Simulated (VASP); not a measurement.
Computed with LDA (Ceperley-Alder, Perdew-Zunger), VASP's LDA PAW potentials (set 64) (plane waves; VASP).

Input for VASP

### KPOINTS
```
Automatic mesh
0
Gamma
7 7 5
0 0 0
```

**POSCAR**
```
PtS2
1
    1.7783880736    -3.0802585705    -0.0000000000
    1.7783880736     3.0802585705     0.0000000000
    0.0000000000     0.0000000000     4.6227226100
Pt S
1 2
Direct
  1.0000000000   0.0000000000   1.0000000000
  0.3333330000   0.6666670000   0.2569720299
  0.6666670000   0.3333330000   0.7430279701
```

**INCAR**
```
! general
SYSTEM  = PtS2
PREC    = Accurate
ENCUT   = 400
LREAL   = .FALSE.
LASPH   = .TRUE.

! electronic loop
EDIFF   = 1E-6   ! SCF stop (eV)
NELM    = 100
ALGO    = Normal   ! blocked Davidson
LMAXMIX = 6   ! l cut-off of mixed one-centre charges

! smearing
ISMEAR  = 0   ! Gaussian
SIGMA   = 0.05   ! width (eV)

! ions
IBRION  = 2
NSW     = 60
ISIF    = 3
EDIFFG  = -0.02   ! ionic stop

! output
LWAVE   = .FALSE.
LCHARG  = .FALSE.
```

POTCAR, in this order: Pt S (LDA.64 set). Program: vasp_std.

The resulting files:

### OSZICAR
```
...
DAV:   1     0.933815211164E+02    0.93382E+02   -0.93109E+03  1008   0.107E+03
DAV:   2    -0.156630831627E+02   -0.10904E+03   -0.10688E+03  1247   0.225E+02
DAV:   3    -0.194971810798E+02   -0.38341E+01   -0.38188E+01  1177   0.463E+01
DAV:   4    -0.195362230345E+02   -0.39042E-01   -0.39035E-01  1282   0.511E+00
DAV:   5    -0.195368368159E+02   -0.61378E-03   -0.61376E-03  1205   0.602E-01    0.195E+01
DAV:   6    -0.184796082732E+02    0.10572E+01   -0.75350E+00   974   0.280E+01    0.126E+01
DAV:   7    -0.182516467661E+02    0.22796E+00   -0.13499E+00   981   0.129E+01    0.582E+00
DAV:   8    -0.182156273956E+02    0.36019E-01   -0.83950E-02  1177   0.233E+00    0.127E+00
DAV:   9    -0.182107291131E+02    0.48983E-02   -0.11334E-02  1093   0.117E+00    0.246E-01
DAV:  10    -0.182107551618E+02   -0.26049E-04   -0.15725E-03  1184   0.304E-01    0.833E-02
DAV:  11    -0.182107577587E+02   -0.25968E-05   -0.56037E-05  1205   0.744E-02    0.402E-02
DAV:  12    -0.182107561993E+02    0.15593E-05   -0.67889E-06  1149   0.271E-02    0.951E-03
DAV:  13    -0.182107558911E+02    0.30822E-06   -0.13286E-06   578   0.105E-02
   1 F= -.18210756E+02 E0= -.18210674E+02  d E =-.182108E+02
       N       E                     dE             d eps       ncg     rms          rms(c)
DAV:   1    -0.182111863213E+02   -0.43012E-03   -0.36570E-02   974   0.124E+00    0.139E-01
DAV:   2    -0.182111600568E+02    0.26264E-04   -0.16738E-03  1128   0.334E-01    0.593E-02
DAV:   3    -0.182111257497E+02    0.34307E-04   -0.77374E-05  1390   0.749E-02    0.303E-02
DAV:   4    -0.182111179652E+02    0.77845E-05   -0.33232E-05  1079   0.405E-02    0.992E-03
DAV:   5    -0.182111177730E+02    0.19226E-06   -0.42319E-06  1051   0.166E-02
   2 F= -.18211118E+02 E0= -.18210997E+02  d E =-.361882E-03
       N       E                     dE             d eps       ncg     rms          rms(c)
DAV:   1    -0.182114151049E+02   -0.29714E-03   -0.67121E-02   960   0.168E+00    0.186E-01
DAV:   2    -0.182113715547E+02    0.43550E-04   -0.30782E-03  1128   0.451E-01    0.797E-02
DAV:   3    -0.182113091474E+02    0.62407E-04   -0.14082E-04  1376   0.101E-01    0.405E-02
DAV:   4    -0.182112951389E+02    0.14008E-04   -0.60556E-05  1079   0.549E-02    0.136E-02
DAV:   5    -0.182112947896E+02    0.34931E-06   -0.78071E-06  1072   0.230E-02
   3 F= -.18211295E+02 E0= -.18211111E+02  d E =-.538898E-03
       N       E                     dE             d eps       ncg     rms          rms(c)
DAV:   1    -0.182114410486E+02   -0.14591E-03   -0.25586E-03   974   0.379E-01    0.527E-02
DAV:   2    -0.182114020615E+02    0.38987E-04   -0.26644E-04  1016   0.174E-01    0.325E-02
DAV:   3    -0.182113946748E+02    0.73867E-05   -0.14756E-05  1163   0.427E-02    0.127E-02
DAV:   4    -0.182113927824E+02    0.18925E-05   -0.15442E-05  1009   0.237E-02    0.603E-03
DAV:   5    -0.182113926995E+02    0.82873E-07   -0.68628E-07   522   0.625E-03
   4 F= -.18211393E+02 E0= -.18211199E+02  d E =-.979099E-04
       N       E                     dE             d eps       ncg     rms          rms(c)
DAV:   1    -0.182121131592E+02   -0.72038E-03   -0.23260E-02   960   0.114E+00    0.155E-01
DAV:   2    -0.182117552525E+02    0.35791E-03   -0.24002E-03  1002   0.522E-01    0.983E-02
DAV:   3    -0.182116875903E+02    0.67662E-04   -0.13383E-04  1177   0.129E-01    0.382E-02
DAV:   4    -0.182116700565E+02    0.17534E-04   -0.14004E-04   995   0.718E-02    0.181E-02
DAV:   5    -0.182116693506E+02    0.70586E-06   -0.65694E-06  1107   0.189E-02
   5 F= -.18211669E+02 E0= -.18211450E+02  d E =-.374561E-03
       N       E                     dE             d eps       ncg     rms          rms(c)
DAV:   1    -0.182139184761E+02   -0.22484E-02   -0.93255E-02   960   0.229E+00    0.309E-01
DAV:   2    -0.182124857927E+02    0.14327E-02   -0.96333E-03  1002   0.105E+00    0.197E-01
DAV:   3    -0.182122146454E+02    0.27115E-03   -0.53608E-04  1170   0.257E-01    0.769E-02
DAV:   4    -0.182121449314E+02    0.69714E-04   -0.55913E-04   995   0.143E-01    0.364E-02
DAV:   5    -0.182121420981E+02    0.28333E-05   -0.26011E-05  1114   0.378E-02    0.233E-02
DAV:   6    -0.182121422272E+02   -0.12901E-06   -0.27721E-06   946   0.171E-02
   6 F= -.18212142E+02 E0= -.18211881E+02  d E =-.847438E-03
       N       E                     dE             d eps       ncg     rms          rms(c)
DAV:   1    -0.182198618317E+02   -0.77197E-02   -0.37388E-01   960   0.459E+00    0.618E-01
DAV:   2    -0.182140723611E+02    0.57895E-02   -0.38434E-02   995   0.208E+00    0.382E-01
DAV:   3    -0.182130132922E+02    0.10591E-02   -0.20696E-03  1184   0.502E-01    0.151E-01
DAV:   4    -0.182127415222E+02    0.27177E-03   -0.21870E-03   995   0.282E-01    0.705E-02
DAV:   5    -0.182127289589E+02    0.12563E-04   -0.10211E-04  1100   0.764E-02    0.465E-02
DAV:   6    -0.182127294791E+02   -0.52015E-06   -0.10952E-05  1198   0.331E-02    0.238E-02
DAV:   7    -0.182127296596E+02   -0.18055E-06   -0.55465E-06  1083   0.201E-02
   7 F= -.18212730E+02 E0= -.18212443E+02  d E =-.143487E-02
       N       E                     dE             d eps       ncg     rms          rms(c)
DAV:   1    -0.182409154429E+02   -0.28186E-01   -0.15058E+00   960   0.922E+00    0.123E+00
DAV:   2    -0.182171517070E+02    0.23764E-01   -0.15456E-01   995   0.415E+00    0.734E-01
DAV:   3    -0.182131067095E+02    0.40450E-02   -0.79510E-03  1177   0.973E-01    0.286E-01
DAV:   4    -0.182120489826E+02    0.10577E-02   -0.80426E-03   995   0.546E-01    0.136E-01
DAV:   5    -0.182120106578E+02    0.38325E-04   -0.34953E-04  1135   0.142E-01    0.913E-02
DAV:   6    -0.182120116899E+02   -0.10321E-05   -0.39123E-05  1170   0.591E-02    0.458E-02
DAV:   7    -0.182120136189E+02   -0.19290E-05   -0.17757E-05  1205   0.359E-02    0.148E-02
DAV:   8    -0.182120131837E+02    0.43518E-06   -0.20149E-06   620   0.137E-02
   8 F= -.18212013E+02 E0= -.18211745E+02  d E =-.718394E-03
       N       E                     dE             d eps       ncg     rms          rms(c)
DAV:   1    -0.182300054496E+02   -0.17992E-01   -0.91150E-01   960   0.721E+00    0.982E-01
DAV:   2    -0.182159961703E+02    0.14009E-01   -0.92753E-02  1002   0.326E+00    0.599E-01
DAV:   3    -0.182135493678E+02    0.24468E-02   -0.48440E-03  1163   0.758E-01    0.245E-01
DAV:   4    -0.182128516175E+02    0.69775E-03   -0.54656E-03  1002   0.448E-01    0.110E-01
DAV:   5    -0.182128154218E+02    0.36196E-04   -0.25799E-04  1086   0.117E-01    0.703E-02
DAV:   6    -0.182128159073E+02   -0.48550E-06   -0.24491E-05  1205   0.480E-02    0.346E-02
DAV:   7    -0.182128165406E+02   -0.63323E-06   -0.97233E-06  1156   0.246E-02
   9 F= -.18212817E+02 E0= -.18212535E+02  d E =-.152175E-02
       N       E                     dE             d eps       ncg     rms          rms(c)
DAV:   1    -0.182128480198E+02   -0.32112E-04   -0.16391E-03   960   0.302E-01    0.436E-02
DAV:   2    -0.182128233597E+02    0.24660E-04   -0.16539E-04  1009   0.137E-01    0.229E-02
DAV:   3    -0.182128189613E+02    0.43985E-05   -0.87353E-06  1184   0.326E-02    0.860E-03
DAV:   4    -0.182128177470E+02    0.12143E-05   -0.89707E-06  1002   0.182E-02    0.440E-03
DAV:   5    -0.182128176982E+02    0.48797E-07   -0.35311E-07   501   0.464E-03
  10 F= -.18212818E+02 E0= -.18212538E+02  d E =-.152291E-02
       N       E                     dE             d eps       ncg     rms          rms(c)
DAV:   1    -0.182128591352E+02   -0.41388E-04   -0.10570E-03   960   0.208E-01    0.257E-02
DAV:   2    -0.182128586884E+02    0.44682E-06   -0.67686E-05  1254   0.697E-02    0.148E-02
DAV:   3    -0.182128579860E+02    0.70240E-06   -0.50057E-06  1051   0.233E-02
  11 F= -.18212858E+02 E0= -.18212578E+02  d E =-.402878E-04
```

OUTCAR:
```
------------------------ aborting loop because EDIFF is reached ----------------------------------------
  FORCE on cell =-STRESS in cart. coord.  units (eV):
  Direction    XX          YY          ZZ          XY          YZ          ZX
  --------------------------------------------------------------------------------------
  Total        0.0116835      0.0116835     -0.0572012      0.0000000     -0.0000000     -0.0000000
  in kB        0.3751370      0.3751370     -1.8366319      0.0000000     -0.0000000     -0.0000000
  external PRESSURE =      -0.3621193 kB  Pullay stress =       0.0000000 kB
  volume of cell :       49.90
      direct lattice vectors                 reciprocal lattice vectors
     1.779731980 -3.082586284 -0.000000000     0.280941179 -0.162201461 -0.000000000
     1.779731980  3.082586284  0.000000000     0.280941179  0.162201461 -0.000000000
     0.000000000 -0.000000000  4.547723146    -0.000000000 -0.000000000  0.219890255
 POSITION                                       TOTAL-FORCE (eV/Angst)
 -----------------------------------------------------------------------------------
      0.00000     -0.00000     -0.00000        -0.000000     -0.000000      0.000000
      1.77973      1.02753      1.19027        -0.000000      0.000000     -0.018464
      1.77973     -1.02753      3.35746         0.000000     -0.000000      0.018464
 -----------------------------------------------------------------------------------
    total drift:                               -0.000000      0.000000      0.000000
  FREE ENERGIE OF THE ION-ELECTRON SYSTEM (eV)
  ---------------------------------------------------
  free  energy   TOTEN  =       -18.2128579860 eV

  energy  without entropy=      -18.2122975394  energy(sigma->0) =      -18.21257776

 reached required accuracy - stopping structural energy minimisation
```
(Selected blocks of OUTCAR.)

CONTCAR:
```
PtS2
   1.00000000000000
     1.7797319795960806   -3.0825862841261022   -0.0000000000000001
     1.7797319795960806    3.0825862841261022    0.0000000000000001
     0.0000000000000000   -0.0000000000000000    4.5477231459507479
  Pt              S
     1     2
Direct
     0.0000000000000000    0.0000000000000000    0.0000000000000000
     0.3333330000000032    0.6666669999999968    0.2617279267747424
     0.6666669999999968    0.3333330000000032    0.7382720732252577
```

File OUTCAR:
```
 val. band max:        8.2910884911   @ k =   0.0000   0.1429   0.2000

 cond. band min:       8.5538533767   @ k =   0.1429   0.1429   0.4000


 Fermi energy:         8.5035461175

 k-point     1 :       0.0000    0.0000    0.0000
  band No.  band energies     occupation
      1      -7.8333      2.00000
      2      -4.0356      2.00000
      3       0.4651      2.00000
      4       1.0355      2.00000
      5       1.0355      2.00000
      6       4.0006      2.00000
      7       4.0006      2.00000
      8       5.8778      2.00000
      9       6.7717      2.00000
     10       6.7717      2.00000
     11       8.5728      0.05007
     12       9.4774      0.00000
     13       9.4774      0.00000
     14      11.6505      0.00000
     15      13.4692      0.00000

 k-point     2 :       0.1429    0.0000    0.0000
  band No.  band energies     occupation
      1      -7.5692      2.00000
      2      -4.2535      2.00000
      3       0.7530      2.00000
      4       1.2078      2.00000
      5       1.3570      2.00000
      6       3.5869      2.00000
      7       3.8217      2.00000
      8       5.2232      2.00000
      9       6.4790      2.00000
     10       6.5852      2.00000
     11       7.7314      2.00000
     12       9.6402      0.00000
     13       9.7039      0.00000
     14      12.8759      0.00000
     15      14.3000      0.00000

 k-point     3 :       0.2857    0.0000    0.0000
  band No.  band energies     occupation
      1      -6.8530      2.00000
      2      -4.7184      2.00000
      3       1.4140      2.00000
      4       1.6031      2.00000
      5       1.8642      2.00000
      6       2.5738      2.00000
      7       3.6265      2.00000
      8       4.5108      2.00000
      9       5.8903      2.00000
     10       5.9650      2.00000
     11       6.5569      2.00000
     12       9.6981      0.00000
     13      10.2170      0.00000
     14      13.4038      0.00000
     15      15.3132      0.00000
...
```

Unless said otherwise, spin-orbit coupling is left out, though it shifts the bands of the heavy elements here.

The compound is PtS2 in the 1T layered structure. This run relaxes it. At this level and mesh it comes out metallic: band 11 lies above the Fermi energy at Γ and below it elsewhere. The printed band edges are only the nearest levels below and above the Fermi energy, and their difference is no band gap. Symmetry was kept, so distortions that lower it aren't found. The start is the result of an earlier pass.
